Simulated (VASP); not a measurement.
# Ga2SeS (P6_3mc) in VASP: notebook, part 2 of 3

VASP 6.6.1. The steps go on from the part before.

**3. Single point, PBEsol+D3(BJ)**

This run uses another cell than the first one, of 21.69 Å³/atom.

Input file INCAR:

```
PREC     = Accurate       # precision mode
ENCUT    = 500            # plane-wave cutoff, eV
EDIFF    = 1E-6           # SCF threshold, eV
ISMEAR   = 0              # smearing method
SIGMA    = 0.1            # smearing width, eV
LREAL    = F              # projectors in reciprocal space
LASPH    = T              # aspherical terms in the spheres
NELM     = 120            # most SCF steps
ALGO     = Normal         # electronic algorithm
ISIF     = 2              # what is computed and relaxed
LWAVE    = F              # write WAVECAR
LCHARG   = T              # write CHGCAR
GGA      = PS             # functional
IVDW     = 12             # dispersion correction
LELF     = T              # ELF
LVHAR    = T            
NBANDS   = 48             # bands
GGA_COMPAT= F
```

Input file KPOINTS:

```
regular mesh
0
Gamma
  6 6 2
```

Input file POSCAR:

```
Ga2SeS
1.0
    3.6238720545      0.0000000000      0.0000000000
   -1.8119360272      3.1383652592      0.0000000000
    0.0000000000      0.0000000000     15.2558274291
Ga S Se
4 2 2
Direct
    0.3333333333      0.6666666667      0.1681639825
    0.6666666667      0.3333333333      0.6681639825
    0.6666666667      0.3333333333      0.8265063517
    0.3333333333      0.6666666667      0.3265063517
    0.3333333333      0.6666666667      0.5992115114
    0.6666666667      0.3333333333      0.0992115114
    0.6666666667      0.3333333333      0.4061181544
    0.3333333333      0.6666666667      0.9061181544
```

Potentials or basis: VASP PAW PBE potentials, release 64 (Ga_d, S, Se).

Run with:

```console
$ cat potpaw_PBE.64/Ga_d/POTCAR potpaw_PBE.64/S/POTCAR potpaw_PBE.64/Se/POTCAR > POTCAR
$ mpirun -np 1 vasp_std > vasp.out
```

OUTCAR:

```text
PREC = Accurate
   ENCUT = 500
   EDIFF = 1E-6
   ISMEAR = 0
   LREAL = F
   LASPH = T
   NELM = 120
   ISIF = 2
   GGA = PS
   IVDW = 12
 IVDW          = 12

 ion  position               nearest neighbor table
   1  0.333  0.667  0.168-   6 2.34   6 2.34   6 2.34   4 2.42
   2  0.667  0.333  0.668-   5 2.34   5 2.34   5 2.34   3 2.42
   3  0.667  0.333  0.827-   2 2.42   8 2.42   8 2.42   8 2.42
   4  0.333  0.667  0.327-   1 2.42   7 2.42   7 2.42   7 2.42
   5  0.333  0.667  0.599-   2 2.34   2 2.34   2 2.34
   6  0.667  0.333  0.099-   1 2.34   1 2.34   1 2.34
   7  0.667  0.333  0.406-   4 2.42   4 2.42   4 2.42
   8  0.333  0.667  0.906-   3 2.42   3 2.42   3 2.42

  LATTYP: Found a hexagonal cell.
 ALAT       =     3.6238720545
 C/A-ratio  =     4.2098140331

  Lattice vectors:

 A1 = (   3.6238720545,   0.0000000000,   0.0000000000)
 A2 = (  -1.8119360272,   3.1383652592,   0.0000000000)
 A3 = (   0.0000000000,   0.0000000000,  15.2558274291)

Analysis of symmetry for initial positions (statically):
=====================================================================
 Subroutine PRICEL returns:
 Original cell was already a primitive cell.

 Routine SETGRP: Setting up the symmetry group for a
 hexagonal supercell.

 Subroutine GETGRP returns: Found 12 space group operations
 (whereof  6 operations were pure point group operations)
 out of a pool of 24 trial point group operations.

The static configuration has the point symmetry C_3v.
 The point group associated with its full space group is C_6v.

Analysis of symmetry for dynamics (positions and initial velocities):
=====================================================================
 Subroutine PRICEL returns:
 Original cell was already a primitive cell.

 Routine SETGRP: Setting up the symmetry group for a
 hexagonal supercell.

 Subroutine GETGRP returns: Found 12 space group operations
 (whereof  6 operations were pure point group operations)
 out of a pool of 24 trial point group operations.

The dynamic configuration has the point symmetry C_3v.
 The point group associated with its full space group is C_6v.

 Subroutine INISYM returns: Found 12 space group operations
 (whereof  6 operations are pure point group operations),
 and found     1 'primitive' translations

----------------------------------------------------------------------------------------

                                     Primitive cell

  volume of cell :     173.5050

  direct lattice vectors                    reciprocal lattice vectors
     3.623872055  0.000000000  0.000000000     0.275947932  0.159318613  0.000000000
    -1.811936027  3.138365259  0.000000000     0.000000000  0.318637226  0.000000000
     0.000000000  0.000000000 15.255827429     0.000000000  0.000000000  0.065548723

  length of vectors
     3.623872055  3.623872054 15.255827429     0.318637226  0.318637226  0.065548723

  position of ions in fractional coordinates (direct lattice)
     0.333333333  0.666666667  0.168163982
     0.666666667  0.333333333  0.668163982
[... 52 lines left out ...]
  0.333333  0.333333  0.000000      2.000000
  0.000000  0.000000  0.500000      1.000000
  0.166667 -0.000000  0.500000      6.000000
  0.333333 -0.000000  0.500000      6.000000
  0.500000 -0.000000  0.500000      3.000000
  0.166667  0.166667  0.500000      6.000000
  0.333333  0.166667  0.500000     12.000000
  0.333333  0.333333  0.500000      2.000000
   k-points           NKPTS =     14   k-points in BZ     NKDIM =     14   number of bands    NBANDS=     48
   number of dos      NEDOS =    301   number of ions     NIONS =      8
   total plane-waves  NPLWV =  87808
   dimension x,y,z NGX =    28 NGY =   28 NGZ =  112
   dimension x,y,z NGXF=    56 NGYF=   56 NGZF=  224
   ions per type =               4   2   2
   NGX,Y,Z   is equivalent  to a cutoff of  12.85, 12.85, 12.20 a.u.
   NGXF,Y,Z  is equivalent  to a cutoff of  25.69, 25.69, 24.41 a.u.
 SYSTEM =  unknown system
   PREC   = accura    normal or accurate (medium, high low for compatibility)
   ISTART =      0    job   : 0-new  1-cont  2-samecut
   ICHARG =      2    charge: 1-file 2-atom 10-const
   ISPIN  =      1    spin polarized calculation?
   LNONCOLLINEAR =      F non collinear calculations
   LSORBIT =      F    spin-orbit coupling
   LASPH  =      T    aspherical Exc in radial PAW
   ENCUT  =  500.0 eV  36.75 Ry    6.06 a.u.   6.61  6.61 27.81*2*pi/ulx,y,z
   NELM   =    120;   NELMIN=  2; NELMDL= -5     # of ELM steps
   EDIFF  = 0.1E-05   stopping-criterion for ELM
   LREAL  =      F    real-space projection
   EDIFFG = 0.1E-04   stopping-criterion for IOM
   NSW    =      0    number of steps for IOM
   IBRION =     -1    ionic relax: 0-MD 1-quasi-New 2-CG
   NFREE  =      0    steps in history (QN), initial steepest desc. (CG)
   ISIF   =      2    stress and relaxation
   ISYM   =      2    0-nonsym 1-usesym 2-fastsym
   POTIM  = 0.5000    time-step for ionic-motion
   TEBEG  =    0.0;   TEEND  =   0.0 temperature during run
   PSTRESS=    0.0 pullay stress
   NELECT =      76.0000    total number of electrons
   NUPDOWN=      -1.0000    fix difference up-down
   EMIN   =  10.00;   EMAX   =-10.00  energy-range for DOS
   EFERMI =   0.00;   METHOD = LEGACY
   ISMEAR =     0;   SIGMA  =   0.10  broadening in eV -4-tet -1-fermi 0-gaus
   EFERMI_NEDOS =   21; number of points for ismear=-14 and -15
   IALGO  =     38    algorithm
   IMIX   =      4    mixing-type and parameters
     AMIX     =   0.40;   BMIX     =  1.00
     AMIX_MAG =   1.60;   BMIX_MAG =  1.00
  volume/ion in A,a.u.               =      21.69       146.36
  Fermi-wavevector in a.u.,A,eV,Ry     =   1.243298  2.349493 21.031757  1.545791
  Thomas-Fermi vector in A             =   2.377615
   LORBIT       =      0    0 simple, 1 ext, 2 COOP (PROOUT), +10 PAW based schemes
   GGA     = PS    functional components
   LHFCALC =     F    Hartree Fock is set to
   AEXX    =    0.0000 exact exchange contribution
   IVDW    =    12    specifies the selected vdW correction
   LEPSILON=     F    determine dielectric tensor
   LRPA    =     F    only Hartree local field effects (RPA)
 non-spin polarized calculation
 Gauss-broadening in eV      SIGMA  =   0.10
  energy-cutoff  :      500.00
  volume of cell :      173.51
 maximum number of plane-waves:      4496
 NGX is ok and might be reduce to    28
   NGX = 13   NGY = 13   NGZ = 55

 number of electron      75.9999997 magnetization

 Free energy of the ion-electron system (eV)
  ---------------------------------------------------
  ext. energy  EPLUGINS =         0.00000000
  ---------------------------------------------------
  free energy    TOTEN  =       -34.53534379 eV

  energy without entropy =      -34.53534379  energy(sigma->0) =      -34.53534379

 E-fermi :   4.6379     XC(G=0):  -9.8742

 val. band max:        4.2206509112   @ k =   0.0000   0.0000   0.0000
 cond. band min:       5.2448266331   @ k =   0.5000  -0.0000   0.0000
 fundamental gap:      1.0241757219
 Fermi energy:         4.6379126026

 k-point     1 :       0.0000    0.0000    0.0000
  band No.  band energies     occupation
      1     -11.0368      2.00000
      2     -11.0356      2.00000
      3     -10.9250      2.00000
      4     -10.9250      2.00000
      5     -10.9249      2.00000
      6     -10.9249      2.00000
[... 703 lines left out ...]
     47      10.4660      0.00000
     48      10.4660      0.00000

------------------------ aborting loop because EDIFF is reached ----------------------------------------

 Edisp (eV)   -2.15941

 E8    (eV) :    -1.4031

  FORCE on cell =-STRESS in cart. coord.  units (eV):
  Direction    XX          YY          ZZ          XY          YZ          ZX
  --------------------------------------------------------------------------------------
  -------------------------------------------------------------------------------------
  Total      -0.02807    -0.02807    -0.01199    -0.00000     0.00000     0.00000
  in kB      -0.25923    -0.25923    -0.11075    -0.00000     0.00000     0.00000
  external pressure =       -0.21 kB  Pullay stress =        0.00 kB

 VOLUME and BASIS-vectors are now :
 -----------------------------------------------------------------------------
  energy-cutoff  :      500.00
  volume of cell :      173.51
      direct lattice vectors                 reciprocal lattice vectors
     3.623872055  0.000000000  0.000000000     0.275947932  0.159318613  0.000000000
    -1.811936027  3.138365259  0.000000000     0.000000000  0.318637226  0.000000000
     0.000000000  0.000000000 15.255827429     0.000000000  0.000000000  0.065548723

 POSITION                                       TOTAL-FORCE (eV/Angst)
 -----------------------------------------------------------------------------------
     -0.00000      2.09224      2.56548         0.000000     -0.000000      0.010300
      1.81194      1.04612     10.19339        -0.000000      0.000000      0.010300
      1.81194      1.04612     12.60904        -0.000000     -0.000000     -0.020422
     -0.00000      2.09224      4.98112         0.000000     -0.000000     -0.020422
     -0.00000      2.09224      9.14147        -0.000000      0.000000      0.001435
      1.81194      1.04612      1.51355        -0.000000      0.000000      0.001435
      1.81194      1.04612      6.19567        -0.000000      0.000000      0.008687
     -0.00000      2.09224     13.82358        -0.000000      0.000000      0.008687
 -----------------------------------------------------------------------------------
    total drift:                                0.000000      0.000000     -0.000221

  FREE ENERGIE OF THE ION-ELECTRON SYSTEM (eV)
  ---------------------------------------------------
  free  energy   TOTEN  =       -36.6947575198 eV

  energy  without entropy=      -36.6947575198  energy(sigma->0) =      -36.69475752
```

Wall time 6.1 min (1 thread of Intel Xeon 8259CL, shared host); peak memory 0.34 GiB.

Results:

- Free energy: -36.6948 eV
- Pressure: 0.0 GPa
- Largest force: 0.020 eV/Å
- Band gap on the k mesh: 1.02 eV (least direct gap 1.22 eV)
- Dispersion energy per atom: -0.270 eV

Forces on the atoms (eV/Å):
```
Ga   0.000  0.000  0.010
Ga   0.000  0.000  0.010
Ga   0.000  0.000 -0.020
Ga   0.000  0.000 -0.020
S    0.000  0.000  0.001
S    0.000  0.000  0.001
Se   0.000  0.000  0.009
Se   0.000  0.000  0.009
```

Levels at points of the mesh, in eV from the valence-band top:
```tsv
k point	band 36	band 37	band 38	band 39	band 40	band 41
(0.00, 0.00, 0.00)	-0.93	-0.93	0.00	1.22	2.07	2.54
(0.50, 0.00, 0.00)	-2.43	-2.34	-1.89	1.02	1.28	1.71
(0.00, 0.00, 0.50)	-0.94	-0.94	-0.94	1.79	1.79	2.67
(0.50, 0.00, 0.50)	-2.38	-2.26	-2.26	1.34	1.34	1.74
```

Caveat: the PAW data sets were made with another functional, which shifts forces and pressure a little. A k mesh can miss the band edges.

**4. Single point, PBEsol+D3(BJ)**

This run uses another cell than the first one, of 21.68 Å³/atom.

Input file INCAR:

```
ALGO = Normal
EDIFF = 1E-6
ENCUT = 500
GGA = PS
GGA_COMPAT = F
ISIF = 2
ISMEAR = 0
IVDW = 12
LASPH = T
LCHARG = F
LREAL = F
LWAVE = F
NBANDS = 48
NELM = 120
PREC = Accurate
SIGMA = 0.02
```

Input file KPOINTS:

```
k-points
0
Gamma
  9 9 2
```

Input file POSCAR:

```
Ga2SeS
1.0
    3.6205785693      0.0000000000      0.0000000000
   -1.8102892846      3.1355130174      0.0000000000
    0.0000000000      0.0000000000     15.2746594126
Ga S Se
4 2 2
Direct
    0.3333333333      0.6666666667      0.1683128415
    0.6666666667      0.3333333333      0.6683128415
    0.6666666667      0.3333333333      0.8264268836
    0.3333333333      0.6666666667      0.3264268836
    0.3333333333      0.6666666667      0.5992925807
    0.6666666667      0.3333333333      0.0992925807
    0.6666666667      0.3333333333      0.4059676942
    0.3333333333      0.6666666667      0.9059676942
```

Run with:

```console
$ cat potpaw_PBE.64/Ga_d/POTCAR potpaw_PBE.64/S/POTCAR potpaw_PBE.64/Se/POTCAR > POTCAR
$ mpirun -np 1 vasp_std > vasp.out
```

Run time: 8 min. Hardware: 1 thread of Intel Xeon 8259CL, shared host; peak memory 0.38 GiB.

Results (log left out):

- Free energy: -36.7176 eV
- Pressure: 0.0 GPa
- Largest force: 0.032 eV/Å
- Band gap on the k mesh: 1.08 eV (least direct gap 1.25 eV)
- Dispersion energy per atom: -0.270 eV

Forces on the atoms (eV/Å):
```
Ga   0.000  0.000  0.004
Ga   0.000  0.000  0.004
Ga   0.000  0.000 -0.032
Ga   0.000  0.000 -0.032
S    0.000  0.000  0.003
S    0.000  0.000  0.003
Se   0.000  0.000  0.025
Se   0.000  0.000  0.025
```

Levels at points of the mesh, in eV from the valence-band top:
| k point | band 36 | band 37 | band 38 | band 39 | band 40 | band 41 |
| --- | --- | --- | --- | --- | --- | --- |
| (0.00, 0.00, 0.00) | -0.91 | -0.91 | 0.00 | 1.25 | 2.10 | 2.57 |
| (0.00, 0.00, 0.50) | -0.92 | -0.92 | -0.92 | 1.82 | 1.82 | 2.70 |

Caveat: the PAW data sets were made with another functional, which shifts forces and pressure a little. A k mesh can miss the band edges.

[end of part 2 of 3]
